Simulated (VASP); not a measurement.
A run of VASP 6.6.1:

INCAR

```
SYSTEM = Ag2TeC2
ALGO = Normal
EDIFF = 1E-7
ENCUT = 520
GGA = PS
ISIF = 2
ISMEAR = 1
LASPH = .TRUE.
LCHARG = .FALSE.
LREAL = .FALSE.
LWAVE = .FALSE.
NBANDS = 26
NELM = 80
PREC = Accurate
SIGMA = 0.2
```

Contents of KPOINTS:

```
k-points
0
G
  12 12 12
  0 0 0
```

The input POSCAR:

```
Ag2TeC2
1.0
   -2.6436282232      2.6436282232      2.9620601634
    2.6436282232     -2.6436282232      2.9620601634
    2.6436282232      2.6436282232     -2.9620601634
Ag Te C
2 1 2
Direct
    0.8204745049      0.3204745049      0.5000000000
    0.3204745049      0.8204745049      0.5000000000
    0.3987191402      0.3987191402      0.0000000000
    0.7981890495      0.7981890495      0.0000000000
    0.0119451372      0.0119451372      0.0000000000
```

Potentials or basis: VASP PAW PBE potentials, release 64 (Ag, Te, C).

The run is started by

```bash
$ cat potpaw_PBE.64/Ag/POTCAR potpaw_PBE.64/Te/POTCAR potpaw_PBE.64/C/POTCAR > POTCAR
$ mpirun -np 1 vasp_std > vasp.out
```

Hardware: 1 thread of Intel(R) Xeon(R) 6975P-C (Granite Rapids), on a shared host.

How long does it take, and how much memory?

Wall time 2.4 min on 1 thread of Intel(R) Xeon(R) 6975P-C (Granite Rapids), with other jobs on the host, peak memory 0.46 GiB. Counts: scf iterations 16, k points 163.
